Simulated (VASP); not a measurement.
Given:

```
Sn
1.0
    0.00000     3.24450     3.24450
    3.24450     0.00000     3.24450
    3.24450     3.24450     0.00000
Sn
2
Direct
  0.00000   0.00000   0.00000
  0.25000   0.25000   0.25000
```

Method: PBE GGA, VASP's PBE PAW potentials (set 64) (plane waves; VASP 6.6.1). Settings: 400 eV cut-off, 6×6×6 Γ-centred mesh, Gaussian smearing of 0.050 eV, potentials Sn_d.

Task: Give the stress tensor in GPa (positive for a compressed cell).

Result: 
```
3.28  0.00  0.00
0.00  3.28  0.00
0.00  0.00  3.28
```
The pressure is its mean diagonal, 3.28 GPa.

The compound is Sn in the diamond structure, grey tin, stable below 13 °C. The cell was not relaxed at this level. The run is one of a series of settings (EDIFF = 1E-8 against the base run), some of them coarse on purpose.
